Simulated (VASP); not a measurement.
# PbSeO in VASP: single point with HSE06

Aim: the single point of PbSeO with HSE06.

All numbers are computed with VASP 6.6.1; they aren't measurements. Logs are shortened: lines on timing, memory, paths and dates and some standing lists are left out, and cuts for length are marked.

## Step 1: The cell of the first run

The cell holds a slab with vacuum, 3 atoms: a = 3.652 Å, b = 3.652 Å, c = 29.554 Å, α = 90.00°, β = 90.00°, γ = 120.00°.

## Step 2: Single point, HSE06

Contents of POSCAR:

```
PbSeO
1.0
    3.6520700637      0.0000000000      0.0000000000
   -1.8260350319      3.1627854515      0.0000000000
    0.0000000000      0.0000000000     29.5544452360
Pb O Se
1 1 1
Direct
    0.0000000000      0.0000000000      0.3139497242
    0.3333333333      0.6666666667      0.3441064686
    0.6666666667      0.3333333333      0.2555119619
```

Contents of INCAR.step1:

```
SYSTEM = PbSeO
PREC = Accurate ; ENCUT = 520
EDIFF = 1E-5 ; ISMEAR = -1
SIGMA = 0.02 ; LREAL = .False.
LASPH = .True. ; NELM = 60
ALGO = Normal ; ISIF = 2
LWAVE = .True. ; LCHARG = .False.
LDIPOL = .True. ; IDIPOL = 3
DIPOL = 0.5 0.5 0.305 ; NBANDS = 20
GGA = PE
```

Contents of INCAR.step2:

```
SYSTEM = PbSeO
PREC = Accurate ; ENCUT = 520
EDIFF = 1E-6 ; ISMEAR = -1
SIGMA = 0.02 ; LREAL = .False.
LASPH = .True. ; NELM = 60
ALGO = Normal ; ISIF = 2
LWAVE = .False. ; LCHARG = .False.
LDIPOL = .True. ; IDIPOL = 3
DIPOL = 0.5 0.5 0.305 ; GGA = PE
LHFCALC = .True. ; HFSCREEN = 0.2079
PRECFOCK = Normal ; NBANDS = 20
ISTART = 1
```

Contents of KPOINTS:

```
Automatic mesh
0
Gamma
  6 6 1
  0 0 0
```

Potentials or basis: VASP PAW PBE potentials, release 64 (Pb_d, O, Se).

Run with:

```bash
cat potpaw_PBE.64/Pb_d/POTCAR potpaw_PBE.64/O/POTCAR potpaw_PBE.64/Se/POTCAR > POTCAR
cp INCAR.step1 INCAR
mpirun -np 1 vasp_std > vasp.out
cp INCAR.step2 INCAR
mpirun -np 1 vasp_std > vasp.out
```

OUTCAR:

```text
SYSTEM = PbSeO
   PREC = Accurate
   ENCUT = 520
   EDIFF = 1E-6
   ISMEAR = -1
   LREAL = .False.
   LASPH = .True.
   NELM = 60
   ISIF = 2
   GGA = PE
   LHFCALC = .True.
   HFSCREEN = 0.2079
   PRECFOCK = Normal
   ISTART = 1

 ion  position               nearest neighbor table
   1  0.000  0.000  0.314-   2 2.29   2 2.29   2 2.29   3 2.73   3 2.73   3 2.73
   2  0.333  0.667  0.344-   1 2.29   1 2.29   1 2.29
   3  0.667  0.333  0.256-   1 2.73   1 2.73   1 2.73

  LATTYP: Found a hexagonal cell.
 ALAT       =     3.6520700637
 C/A-ratio  =     8.0925186868

  Lattice vectors:

 A1 = (   3.6520700637,   0.0000000000,   0.0000000000)
 A2 = (  -1.8260350319,   3.1627854515,   0.0000000000)
 A3 = (   0.0000000000,   0.0000000000,  29.5544452360)

Analysis of symmetry for initial positions (statically):
=====================================================================
 Subroutine PRICEL returns:
 Original cell was already a primitive cell.

 Routine SETGRP: Setting up the symmetry group for a
 hexagonal supercell.

 Subroutine GETGRP returns: Found  6 space group operations
 (whereof  6 operations were pure point group operations)
 out of a pool of 24 trial point group operations.

The static configuration has the point symmetry C_3v.

Analysis of symmetry for dynamics (positions and initial velocities):
=====================================================================
 Subroutine PRICEL returns:
 Original cell was already a primitive cell.

 Routine SETGRP: Setting up the symmetry group for a
 hexagonal supercell.

 Subroutine GETGRP returns: Found  6 space group operations
 (whereof  6 operations were pure point group operations)
 out of a pool of 24 trial point group operations.

The dynamic configuration has the point symmetry C_3v.

 Subroutine INISYM returns: Found  6 space group operations
 (whereof  6 operations are pure point group operations),
 and found     1 'primitive' translations

----------------------------------------------------------------------------------------

                                     Primitive cell

  volume of cell :     341.3749

  direct lattice vectors                    reciprocal lattice vectors
     3.652070064  0.000000000  0.000000000     0.273817310  0.158088498  0.000000000
    -1.826035032  3.162785452  0.000000000     0.000000000  0.316176995  0.000000000
     0.000000000  0.000000000 29.554445236     0.000000000  0.000000000  0.033835858

  length of vectors
     3.652070064  3.652070064 29.554445236     0.316176995  0.316176995  0.033835858

  position of ions in fractional coordinates (direct lattice)
     0.000000000  0.000000000  0.313949724
     0.333333333  0.666666667  0.344106469
     0.666666667  0.333333333  0.255511962

  ion indices of the primitive-cell ions
   primitive index   ion index
                 1           1
                 2           2
                 3           3

----------------------------------------------------------------------------------------

 KPOINTS: Automatic mesh

Automatic generation of k-mesh.
 Grid dimensions read from file:
 generate k-points for:    6    6    1

 Generating k-lattice:

  Cartesian coordinates                     Fractional coordinates (reciprocal lattice)
     0.045636218  0.026348083  0.000000000     0.166666667 -0.000000000  0.000000000
     0.000000000  0.052696166  0.000000000     0.000000000  0.166666667  0.000000000
     0.000000000  0.000000000  0.033835858     0.000000000  0.000000000  1.000000000

  Length of vectors
     0.052696166  0.052696166  0.033835858

  Shift w.r.t. Gamma in fractional coordinates (k-lattice)
     0.000000000  0.000000000  0.000000000

 Subroutine IBZKPT returns following result:
 ===========================================

 Found      7 irreducible k-points:

 Following reciprocal coordinates:
            Coordinates               Weight
  0.000000  0.000000  0.000000      1.000000
  0.166667  0.000000  0.000000      6.000000
  0.333333  0.000000  0.000000      6.000000
  0.500000  0.000000  0.000000      3.000000
  0.166667  0.166667  0.000000      6.000000
  0.333333  0.166667  0.000000     12.000000
  0.333333  0.333333  0.000000      2.000000
   k-points           NKPTS =      7   k-points in BZ     NKDIM =     36   number of bands    NBANDS=     20
   number of dos      NEDOS =    301   number of ions     NIONS =      3
   total plane-waves  NPLWV = 175616
   dimension x,y,z NGX =    28 NGY =   28 NGZ =  224
   dimension x,y,z NGXF=    56 NGYF=   56 NGZF=  448
   ions per type =               1   1   1
   NGX,Y,Z   is equivalent  to a cutoff of  12.75, 12.75, 12.60 a.u.
   NGXF,Y,Z  is equivalent  to a cutoff of  25.49, 25.49, 25.20 a.u.
 SYSTEM =  PbSeO
   PREC   = accura    normal or accurate (medium, high low for compatibility)
   ISTART =      1    job   : 0-new  1-cont  2-samecut
   ICHARG =      0    charge: 1-file 2-atom 10-const
   ISPIN  =      1    spin polarized calculation?
   LNONCOLLINEAR =      F non collinear calculations
   LSORBIT =      F    spin-orbit coupling
   LASPH  =      T    aspherical Exc in radial PAW
   ENCUT  =  520.0 eV  38.22 Ry    6.18 a.u.   6.79  6.79 54.95*2*pi/ulx,y,z
   NELM   =     60;   NELMIN=  2; NELMDL=  0     # of ELM steps
   EDIFF  = 0.1E-05   stopping-criterion for ELM
   LREAL  =      F    real-space projection
   EDIFFG = 0.1E-04   stopping-criterion for IOM
   NSW    =      0    number of steps for IOM
   IBRION =     -1    ionic relax: 0-MD 1-quasi-New 2-CG
   NFREE  =      0    steps in history (QN), initial steepest desc. (CG)
   ISIF   =      2    stress and relaxation
   ISYM   =      3    0-nonsym 1-usesym 2-fastsym
   POTIM  = 0.5000    time-step for ionic-motion
   TEBEG  =    0.0;   TEEND  =   0.0 temperature during run
   PSTRESS=    0.0 pullay stress
   NELECT =      26.0000    total number of electrons
   NUPDOWN=      -1.0000    fix difference up-down
   EMIN   =  10.00;   EMAX   =-10.00  energy-range for DOS
   EFERMI =   0.00;   METHOD = LEGACY
   ISMEAR =    -1;   SIGMA  =   0.02  broadening in eV -4-tet -1-fermi 0-gaus
   EFERMI_NEDOS =   21; number of points for ismear=-14 and -15
   IALGO  =     38    algorithm
   IMIX   =      1    mixing-type and parameters
     AMIX     =   0.40;   BMIX     =  1.00
     AMIX_MAG =   1.60;   BMIX_MAG =  1.00
  volume/ion in A,a.u.               =     113.79       767.90
  Fermi-wavevector in a.u.,A,eV,Ry     =   0.693940  1.311357  6.551927  0.481553
  Thomas-Fermi vector in A             =   1.776294
   LORBIT       =      0    0 simple, 1 ext, 2 COOP (PROOUT), +10 PAW based schemes
   GGA     = PE    functional components
   LHFCALC =     T    Hartree Fock is set to
   PRECFOCK=normal    Normal, Fast or Accurate (Low or Medium for compatibility)
   ENCUT4O =  -1.0   cutoff for four orbital integrals eV
   NKREDX  =     1    reduce k-point grid by
   NKREDY  =     1    reduce k-point grid by
   NKREDZ  =     1    reduce k-point grid by
   AEXX    =    0.2500 exact exchange contribution
   HFSCREEN=    0.2079 screening length (either q_TF or 0.3 A-1)
   HFSCREENC=   0.2079 screening length for correlation (either q_TF or 0.3 A-1)
   ENCUTFOCK=  -1.0 apply spherical cutoff to Coloumb kernel
   IVDW    =     0    specifies the selected vdW correction
   LEPSILON=     F    determine dielectric tensor
   LRPA    =     F    only Hartree local field effects (RPA)
 non-spin polarized calculation
  energy-cutoff  :      520.00
  volume of cell :      341.37
 maximum number of plane-waves:      9230
 NGX is ok and might be reduce to    28
  NGX = 24; NGY = 24; NGZ =180

 number of electron      26.0000005 magnetization

 dipolmoment           0.000000      0.000000      0.022026 electrons x Angstroem

 Free energy of the ion-electron system (eV)
  ---------------------------------------------------
  ext. energy  EPLUGINS =         0.00000000
  ---------------------------------------------------
  free energy    TOTEN  =       -15.85209643 eV

  energy without entropy =      -15.85055465  energy(sigma->0) =      -15.85132554

 E-fermi :  -4.1576     XC(G=0):  -1.8416

 val. band max:       -4.1578617915   @ k =   0.0000   0.0000   0.0000
 cond. band min:      -4.1574088686   @ k =   0.0000   0.0000   0.0000
 fundamental gap:      0.0004529228
 Fermi energy:        -4.1576300392

 k-point     1 :       0.0000    0.0000    0.0000
  band No.  band energies     occupation
      1     -24.8220      2.00000
      2     -22.9394      2.00000
      3     -22.9394      2.00000
      4     -22.7386      2.00000
      5     -22.7386      2.00000
      6     -22.6431      2.00000
[... 12 lines left out ...]
     19       2.2544      0.00000
     20       2.7462      0.00000

 k-point     2 :       0.1667    0.0000    0.0000
  band No.  band energies     occupation
      1     -24.8282      2.00000
      2     -22.9217      2.00000
      3     -22.9008      2.00000
      4     -22.7680      2.00000
      5     -22.7315      2.00000
      6     -22.5259      2.00000
[... 12 lines left out ...]
     19       2.6234      0.00000
     20       2.9131      0.00000

 k-point     3 :       0.3333    0.0000    0.0000
  band No.  band energies     occupation
      1     -24.8904      2.00000
      2     -22.8632      2.00000
      3     -22.8610      2.00000
      4     -22.7606      2.00000
      5     -22.6767      2.00000
      6     -22.2455      2.00000
[... 12 lines left out ...]
     19       3.6621      0.00000
     20       3.8368      0.00000

 k-point     4 :       0.5000    0.0000    0.0000
  band No.  band energies     occupation
      1     -24.9380      2.00000
      2     -22.8736      2.00000
      3     -22.8582      2.00000
      4     -22.7137      2.00000
      5     -22.6306      2.00000
      6     -22.0440      2.00000
[... 12 lines left out ...]
     19       4.6986      0.00000
     20       5.0998      0.00000

 k-point     5 :       0.1667    0.1667    0.0000
  band No.  band energies     occupation
      1     -24.8639      2.00000
      2     -22.9457      2.00000
      3     -22.8195      2.00000
      4     -22.7907      2.00000
      5     -22.6949      2.00000
      6     -22.2862      2.00000
[... 12 lines left out ...]
     19       3.3446      0.00000
     20       3.5855      0.00000

 k-point     6 :       0.3333    0.1667    0.0000
  band No.  band energies     occupation
      1     -24.9184      2.00000
      2     -22.9696      2.00000
      3     -22.8251      2.00000
      4     -22.7434      2.00000
      5     -22.6708      2.00000
      6     -21.9202      2.00000
[... 12 lines left out ...]
     19       4.3936      0.00000
     20       4.6633      0.00000

 k-point     7 :       0.3333    0.3333    0.0000
  band No.  band energies     occupation
      1     -24.9226      2.00000
      2     -23.0489      2.00000
      3     -22.7748      2.00000
      4     -22.7404      2.00000
      5     -22.7185      2.00000
      6     -21.6952      2.00000
[... 12 lines left out ...]
     19       5.5875      0.00000
     20       5.8654      0.00000

------------------------ aborting loop because EDIFF is reached ----------------------------------------

 vacuum level on the upper side and lower side of the slab       (xc-potential included)         0.099        -0.217

  FORCE on cell =-STRESS in cart. coord.  units (eV):
  Direction    XX          YY          ZZ          XY          YZ          ZX
  --------------------------------------------------------------------------------------
  -------------------------------------------------------------------------------------
  Total        0.0184779      0.0184779     -0.0295627     -0.0000000     -0.0000000      0.0000000
  in kB        0.0867226      0.0867226     -0.1387470     -0.0000000     -0.0000000      0.0000000
  external PRESSURE =       0.0115660 kB  Pullay stress =       0.0000000 kB

 VOLUME and BASIS-vectors are now :
 -----------------------------------------------------------------------------
  energy-cutoff  :      520.00
  volume of cell :      341.37
      direct lattice vectors                 reciprocal lattice vectors
     3.652070064  0.000000000  0.000000000     0.273817310  0.158088498  0.000000000
    -1.826035032  3.162785452  0.000000000     0.000000000  0.316176995  0.000000000
     0.000000000  0.000000000 29.554445236     0.000000000  0.000000000  0.033835858

 POSITION                                       TOTAL-FORCE (eV/Angst)
 -----------------------------------------------------------------------------------
      0.00000      0.00000      9.27861        -0.000000      0.000000     -0.038704
     -0.00000      2.10852     10.16988         0.000000      0.000000      0.022354
      1.82604      1.05426      7.55151         0.000000      0.000000      0.016350
 -----------------------------------------------------------------------------------
    total drift:                                0.000041      0.000051     -0.000254

  FREE ENERGIE OF THE ION-ELECTRON SYSTEM (eV)
  ---------------------------------------------------
  free  energy   TOTEN  =       -15.8520964277 eV

  energy  without entropy=      -15.8505546467  energy(sigma->0) =      -15.85132554

 vacuum level on the upper side and lower side of the slab         1.964         1.645
```

Run time: 27 min. Hardware: 1 thread of Intel Xeon Platinum 8559C (Emerald Rapids), shared host; peak memory 0.62 GiB.

Results:

| Property | Result |
| --- | --- |
| Free energy | -15.8521 eV |
| Largest force | 0.039 eV/Å |
| Band gap on the k mesh | zero (filled and empty bands touch) |

Forces in eV/Å, atoms in the order of the input:
```
Pb   0.000  0.000 -0.039
O    0.000  0.000  0.022
Se   0.000  0.000  0.016
```

Caveat: the PAW data sets were made with another functional, which shifts forces and pressure a little; spin-orbit coupling is left out, which moves the levels of the heavy elements.
